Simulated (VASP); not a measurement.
# BiCl3 (Fm-3m) in VASP: a series of runs

The runs below take BiCl3 through single point, relaxation of cell and atoms, with PBE.

Program: VASP 6.6.1. These are calculated values, not measurements. Logs are shortened: lines on timing, memory, paths and dates and some standing lists are left out, and cuts for length are marked.

## 1. The cell of the first run

It takes space group Fm-3m (No. 225, cubic). Conventional cell: a = 7.059 Å, b = 7.059 Å, c = 7.059 Å, α = 90.00°, β = 90.00°, γ = 90.00°. Bi (site symmetry m-3m) has 14 Cl at 3.06 to 3.53 Å within 4.0 Å. Cl (site symmetry m-3m) has 8 Cl at 3.06 Å and 6 Bi at 3.53 Å within 4.0 Å. Cl (site symmetry -43m) has 4 Bi at 3.06 Å and 10 Cl at 3.06 to 3.53 Å within 4.0 Å.

The cell was built from a structure type or drawn by symmetry, and may not be a known phase.

## 2. Single point, PBE

Contents of INCAR:

```
PREC = Accurate
ENCUT = 520
EDIFF = 1E-6
ISMEAR = 0
SIGMA = 0.02
LREAL = False
LASPH = True
NELM = 100
ALGO = Normal
ISIF = 2
LWAVE = False
LCHARG = False
GGA = PE
NBANDS = 26
```

Contents of KPOINTS:

```
Automatic mesh
0
Gamma
  8 8 8
```

Contents of POSCAR:

```
BiCl3
1.0
    0.0000000000      3.5295391202      3.5295391202
    3.5295391202      0.0000000000      3.5295391202
    3.5295391202      3.5295391202      0.0000000000
Bi Cl
1 3
Direct
    0.0000000000      0.0000000000      0.0000000000
    0.5000000000      0.5000000000      0.5000000000
    0.2500000000      0.2500000000      0.2500000000
    0.7500000000      0.7500000000      0.7500000000
```

Potentials or basis: VASP PAW PBE potentials, release 64 (Bi_d, Cl).

Started as:

```bash
$ cat potpaw_PBE.64/Bi_d/POTCAR potpaw_PBE.64/Cl/POTCAR > POTCAR
$ mpirun -np 1 vasp_std > vasp.out
```

OUTCAR:

```text
PREC = Accurate
   ENCUT = 520
   EDIFF = 1E-6
   ISMEAR = 0
   LREAL = False
   LASPH = True
   NELM = 100
   ISIF = 2
   GGA = PE

 ion  position               nearest neighbor table
   1  0.000  0.000  0.000-   4 3.06   4 3.06   4 3.06   3 3.06   4 3.06   3 3.06   3 3.06   3 3.06

   2  0.500  0.500  0.500-
   3  0.250  0.250  0.250-   1 3.06   1 3.06   1 3.06   1 3.06
   4  0.750  0.750  0.750-   1 3.06   1 3.06   1 3.06   1 3.06

  LATTYP: Found a face centered cubic cell.
 ALAT       =     7.0590782404

  Lattice vectors:

 A1 = (   0.0000000000,   3.5295391202,   3.5295391202)
 A2 = (   3.5295391202,   0.0000000000,   3.5295391202)
 A3 = (   3.5295391202,   3.5295391202,   0.0000000000)

Analysis of symmetry for initial positions (statically):
=====================================================================
 Subroutine PRICEL returns:
 Original cell was already a primitive cell.

 Routine SETGRP: Setting up the symmetry group for a
 face centered cubic supercell.

 Subroutine GETGRP returns: Found 48 space group operations
 (whereof 48 operations were pure point group operations)
 out of a pool of 48 trial point group operations.

The static configuration has the point symmetry O_h .

Analysis of symmetry for dynamics (positions and initial velocities):
=====================================================================
 Subroutine PRICEL returns:
 Original cell was already a primitive cell.

 Routine SETGRP: Setting up the symmetry group for a
 face centered cubic supercell.

 Subroutine GETGRP returns: Found 48 space group operations
 (whereof 48 operations were pure point group operations)
 out of a pool of 48 trial point group operations.

The dynamic configuration has the point symmetry O_h .

 Subroutine INISYM returns: Found 48 space group operations
 (whereof 48 operations are pure point group operations),
 and found     1 'primitive' translations

----------------------------------------------------------------------------------------

                                     Primitive cell

  volume of cell :      87.9395

  direct lattice vectors                    reciprocal lattice vectors
     0.000000000  3.529539120  3.529539120    -0.141661555  0.141661555  0.141661555
     3.529539120  0.000000000  3.529539120     0.141661555 -0.141661555  0.141661555
     3.529539120  3.529539120  0.000000000     0.141661555  0.141661555 -0.141661555

  length of vectors
     4.991522093  4.991522093  4.991522093     0.245365011  0.245365011  0.245365011

  position of ions in fractional coordinates (direct lattice)
     0.000000000  0.000000000  0.000000000
     0.500000000  0.500000000  0.500000000
     0.250000000  0.250000000  0.250000000
     0.750000000  0.750000000  0.750000000

  ion indices of the primitive-cell ions
   primitive index   ion index
                 1           1
                 2           2
                 3           3
                 4           4

----------------------------------------------------------------------------------------

 KPOINTS: Automatic mesh

Automatic generation of k-mesh.
 Grid dimensions read from file:
 generate k-points for:    8    8    8

 Generating k-lattice:

  Cartesian coordinates                     Fractional coordinates (reciprocal lattice)
    -0.017707694  0.017707694  0.017707694     0.125000000  0.000000000  0.000000000
     0.017707694 -0.017707694  0.017707694     0.000000000  0.125000000  0.000000000
     0.017707694  0.017707694 -0.017707694     0.000000000  0.000000000  0.125000000

  Length of vectors
     0.030670626  0.030670626  0.030670626

  Shift w.r.t. Gamma in fractional coordinates (k-lattice)
     0.000000000  0.000000000  0.000000000

 Subroutine IBZKPT returns following result:
 ===========================================

 Found     29 irreducible k-points:

 Following reciprocal coordinates:
            Coordinates               Weight
  0.000000  0.000000  0.000000      1.000000
  0.125000  0.000000  0.000000      8.000000
  0.250000  0.000000  0.000000      8.000000
  0.375000  0.000000  0.000000      8.000000
  0.500000  0.000000  0.000000      4.000000
  0.125000  0.125000  0.000000      6.000000
[... 16 lines left out ...]
  0.500000  0.250000  0.125000     48.000000
 -0.375000  0.250000  0.125000     24.000000
 [... further k-points ...]
   k-points           NKPTS =     29   k-points in BZ     NKDIM =     29   number of bands    NBANDS=     26
   number of dos      NEDOS =    301   number of ions     NIONS =      4
   total plane-waves  NPLWV =  64000
   dimension x,y,z NGX =    40 NGY =   40 NGZ =   40
   dimension x,y,z NGXF=    80 NGYF=   80 NGZF=   80
   ions per type =               1   3
   NGX,Y,Z   is equivalent  to a cutoff of  13.32, 13.32, 13.32 a.u.
   NGXF,Y,Z  is equivalent  to a cutoff of  26.64, 26.64, 26.64 a.u.
 SYSTEM =  unknown system
   PREC   = accura    normal or accurate (medium, high low for compatibility)
   ISTART =      0    job   : 0-new  1-cont  2-samecut
   ICHARG =      2    charge: 1-file 2-atom 10-const
   ISPIN  =      1    spin polarized calculation?
   LNONCOLLINEAR =      F non collinear calculations
   LSORBIT =      F    spin-orbit coupling
   LASPH  =      T    aspherical Exc in radial PAW
   ENCUT  =  520.0 eV  38.22 Ry    6.18 a.u.   9.28  9.28  9.28*2*pi/ulx,y,z
   NELM   =    100;   NELMIN=  2; NELMDL= -5     # of ELM steps
   EDIFF  = 0.1E-05   stopping-criterion for ELM
   LREAL  =      F    real-space projection
   EDIFFG = 0.1E-04   stopping-criterion for IOM
   NSW    =      0    number of steps for IOM
   IBRION =     -1    ionic relax: 0-MD 1-quasi-New 2-CG
   NFREE  =      0    steps in history (QN), initial steepest desc. (CG)
   ISIF   =      2    stress and relaxation
   ISYM   =      2    0-nonsym 1-usesym 2-fastsym
   POTIM  = 0.5000    time-step for ionic-motion
   TEBEG  =    0.0;   TEEND  =   0.0 temperature during run
   PSTRESS=    0.0 pullay stress
   NELECT =      36.0000    total number of electrons
   NUPDOWN=      -1.0000    fix difference up-down
   EMIN   =  10.00;   EMAX   =-10.00  energy-range for DOS
   EFERMI =   0.00;   METHOD = LEGACY
   ISMEAR =     0;   SIGMA  =   0.02  broadening in eV -4-tet -1-fermi 0-gaus
   EFERMI_NEDOS =   21; number of points for ismear=-14 and -15
   IALGO  =     38    algorithm
   IMIX   =      4    mixing-type and parameters
     AMIX     =   0.40;   BMIX     =  1.00
     AMIX_MAG =   1.60;   BMIX_MAG =  1.00
  volume/ion in A,a.u.               =      21.98       148.36
  Fermi-wavevector in a.u.,A,eV,Ry     =   1.215573  2.297100 20.104205  1.477617
  Thomas-Fermi vector in A             =   2.350955
   LORBIT       =      0    0 simple, 1 ext, 2 COOP (PROOUT), +10 PAW based schemes
   GGA     = PE    functional components
   LHFCALC =     F    Hartree Fock is set to
   AEXX    =    0.0000 exact exchange contribution
   IVDW    =     0    specifies the selected vdW correction
   LEPSILON=     F    determine dielectric tensor
   LRPA    =     F    only Hartree local field effects (RPA)
 non-spin polarized calculation
 Gauss-broadening in eV      SIGMA  =   0.02
  energy-cutoff  :      520.00
  volume of cell :       87.94
 maximum number of plane-waves:      2421
 NGX is ok and might be reduce to    40
   NGX = 19   NGY = 19   NGZ = 19

 number of electron      35.9999999 magnetization

 Free energy of the ion-electron system (eV)
  ---------------------------------------------------
  ext. energy  EPLUGINS =         0.00000000
  ---------------------------------------------------
  free energy    TOTEN  =       -11.25831635 eV

  energy without entropy =      -11.25831635  energy(sigma->0) =      -11.25831635

 E-fermi :   5.0683     XC(G=0): -10.0724

 val. band max:        4.8711302886   @ k =  -0.2500   0.5000   0.2500
 cond. band min:       5.8794504140   @ k =   0.2500   0.2500   0.0000
 fundamental gap:      1.0083201254
 Fermi energy:         5.0683344755

 k-point     1 :       0.0000    0.0000    0.0000
  band No.  band energies     occupation
      1     -18.8019      2.00000
      2     -18.8019      2.00000
      3     -18.8019      2.00000
      4     -18.8013      2.00000
      5     -18.8013      2.00000
      6     -10.8416      2.00000
[... 18 lines left out ...]
     25      17.6746      0.00000
     26      17.6746      0.00000

 k-point     2 :       0.1250    0.0000    0.0000
  band No.  band energies     occupation
      1     -18.8023      2.00000
      2     -18.8017      2.00000
      3     -18.8017      2.00000
      4     -18.8012      2.00000
      5     -18.8012      2.00000
      6     -10.7627      2.00000
[... 18 lines left out ...]
     25      16.9008      0.00000
     26      17.3548      0.00000

 k-point     3 :       0.2500    0.0000    0.0000
  band No.  band energies     occupation
      1     -18.8033      2.00000
      2     -18.8019      2.00000
      3     -18.8019      2.00000
      4     -18.8003      2.00000
      5     -18.8003      2.00000
      6     -10.5383      2.00000
[... 18 lines left out ...]
     25      16.3409      0.00000
     26      16.6656      0.00000

 k-point     4 :       0.3750    0.0000    0.0000
  band No.  band energies     occupation
      1     -18.8043      2.00000
      2     -18.8021      2.00000
      3     -18.8021      2.00000
      4     -18.7993      2.00000
      5     -18.7993      2.00000
      6     -10.2096      2.00000
[... 18 lines left out ...]
     25      15.9390      0.00000
     26      15.9469      0.00000
[... 496 lines left out ...]
      1     -18.8042      2.00000
      2     -18.8020      2.00000
      3     -18.8013      2.00000
      4     -18.8001      2.00000
      5     -18.7998      2.00000
      6     -10.3584      2.00000
[... 18 lines left out ...]
     25      15.5911      0.00000
     26      15.9476      0.00000

 k-point    23 :       0.5000    0.2500    0.1250
  band No.  band energies     occupation
      1     -18.8041      2.00000
      2     -18.8024      2.00000
      3     -18.8014      2.00000
      4     -18.8001      2.00000
      5     -18.7992      2.00000
      6     -10.0682      2.00000
[... 18 lines left out ...]
     25      15.2343      0.00000
     26      15.5673      0.00000

 k-point    24 :      -0.3750    0.2500    0.1250
  band No.  band energies     occupation
      1     -18.8038      2.00000
      2     -18.8027      2.00000
      3     -18.8012      2.00000
      4     -18.8006      2.00000
      5     -18.7988      2.00000
      6      -9.7884      2.00000
[... 18 lines left out ...]
     25      15.2896      0.00000
     26      15.4491      0.00000

 [... further k-points ...]
[... 5 lines left out ...]
  --------------------------------------------------------------------------------------
  -------------------------------------------------------------------------------------
  Total       -0.0566626     -0.0566626     -0.0566626     -0.0000000      0.0000000      0.0000000
  in kB       -1.0323416     -1.0323416     -1.0323416     -0.0000000      0.0000000      0.0000000
  external PRESSURE =      -1.0323416 kB  Pullay stress =       0.0000000 kB

 VOLUME and BASIS-vectors are now :
 -----------------------------------------------------------------------------
  energy-cutoff  :      520.00
  volume of cell :       87.94
      direct lattice vectors                 reciprocal lattice vectors
     0.000000000  3.529539120  3.529539120    -0.141661555  0.141661555  0.141661555
     3.529539120  0.000000000  3.529539120     0.141661555 -0.141661555  0.141661555
     3.529539120  3.529539120  0.000000000     0.141661555  0.141661555 -0.141661555

 POSITION                                       TOTAL-FORCE (eV/Angst)
 -----------------------------------------------------------------------------------
      0.00000      0.00000      0.00000         0.000000      0.000000     -0.000000
      3.52954      3.52954      3.52954         0.000000      0.000000     -0.000000
      1.76477      1.76477      1.76477         0.000000     -0.000000      0.000000
      5.29431      5.29431      5.29431        -0.000000     -0.000000     -0.000000
 -----------------------------------------------------------------------------------
    total drift:                               -0.000000      0.000000      0.000000

  FREE ENERGIE OF THE ION-ELECTRON SYSTEM (eV)
  ---------------------------------------------------
  free  energy   TOTEN  =       -11.2583163528 eV

  energy  without entropy=      -11.2583163528  energy(sigma->0) =      -11.25831635
```

It took 58 s on 1 thread of Intel Xeon Platinum 8259CL at 2.50GHz (Skylake/Cascade Lake), shared host; peak memory 0.26 GiB.

Results:

| Item | Value |
| --- | --- |
| Free energy | -11.2583 eV |
| Pressure | -0.1 GPa |
| Band gap on the k mesh | 1.01 eV (least direct gap 1.56 eV) |

Caveat: spin-orbit coupling is left out, which moves the levels of the heavy elements.

## 3. Relaxation of cell and atoms, PBE

This run uses another cell than the first one, of 21.87 Å³/atom.

Contents of INCAR:

```
SYSTEM = BiCl3
PREC = Accurate ; ENCUT = 600
EDIFF = 1E-7 ; ISMEAR = 0
SIGMA = 0.02 ; LREAL = .False.
LASPH = .True. ; NELM = 100
ALGO = Normal ; ISIF = 3
LWAVE = .False. ; LCHARG = .False.
GGA = PE ; IBRION = 2
NSW = 100 ; EDIFFG = -0.01
```

Contents of KPOINTS:

```
regular mesh
0
Gamma
  8 8 8
  0 0 0
```

Contents of POSCAR:

```
BiCl3
1.0
    0.0000000000      3.5236089690      3.5236089690
    3.5236089690      0.0000000000      3.5236089690
    3.5236089690      3.5236089690      0.0000000000
Bi Cl
1 3
Direct
    0.0000000000      0.0000000000      0.0000000000
    0.5000000000      0.5000000000      0.5000000000
    0.2500000000      0.2500000000      0.2500000000
    0.7500000000      0.7500000000      0.7500000000
```

Potentials or basis: VASP PAW PBE potentials, release 64 (Bi_d, Cl).

Started as:

```bash
$ cat potpaw_PBE.64/Bi_d/POTCAR potpaw_PBE.64/Cl/POTCAR > POTCAR
$ mpirun -np 1 vasp_std > vasp.out
```

Run time: 90 s. Hardware: 1 thread of Intel Xeon Platinum 8259CL at 2.50GHz (Skylake/Cascade Lake), shared host; peak memory 0.28 GiB.

Results (log left out):

| Item | Value |
| --- | --- |
| Free energy | -11.2585 eV |
| Relaxed volume | 21.98 Å³/atom |
| Relaxed cell | a = 4.992 Å, b = 4.992 Å, c = 4.992 Å, α = 60.00°, β = 60.00°, γ = 60.00° |
| Space group after relaxing (to 0.1 Å) | Fm-3m (No. 225) |
| Energy gained by relaxing | 0.1 meV/atom |
| Ionic steps | 2 |
| Pressure after relaxing | 0.0 GPa |
| Band gap on the k mesh | 1.01 eV (least direct gap 1.56 eV) |

The path:
| step | energy change (eV) | largest force (eV/Å) | pressure (GPa) | volume (Å³) |
| --- | --- | --- | --- | --- |
| 1 | 0.0000 | 0.0000 | 0.26 | 87.50 |
| 2 | -0.0003 | 0.0000 | -0.04 | 87.94 |

Final structure:
```
Bi Cl
1.0
     0.00000    3.52954    3.52954
     3.52954    0.00000    3.52954
     3.52954    3.52954    0.00000
Bi Cl
1 3
Direct
  0.00000 0.00000 0.00000
  0.50000 0.50000 0.50000
  0.25000 0.25000 0.25000
  0.75000 0.75000 0.75000
```

Levels at points of the mesh, in eV from the valence-band top:
```
           k point  band 16  band 17  band 18  band 19  band 20  band 21
(0.00, 0.00, 0.00)    -1.99    -1.99    -1.99     2.61     2.61     2.61
(0.50, 0.00, 0.00)    -0.39    -0.39    -0.27     1.95     1.95     2.37
(0.50, 0.50, 0.00)    -1.68    -0.23    -0.23     1.95     2.91     2.91
```

Caveat: spin-orbit coupling is left out, which moves the levels of the heavy elements. A k mesh can miss the band edges.
